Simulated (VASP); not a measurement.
These are PBE GGA, VASP's PBE PAW potentials (set 64) (plane waves; VASP 6.6.1) values and carry that method's errors. Each cell was relaxed at this level, without spin-orbit coupling.

**Question.** Which of these comes out without a gap?
A. Ag2O, Pn-3m (224)
B. ZrO2, P2_1/c (14)
C. CdSe, P6_3mc (186)
D. ZnF2, P4_2/mnm (136)

**Answer.** A, Ag2O, Pn-3m (224). The others have gaps of 3.43 eV (ZnF2, P4_2/mnm (136)), 3.60 eV (ZrO2, P2_1/c (14)), 0.55 eV (CdSe, P6_3mc (186)).
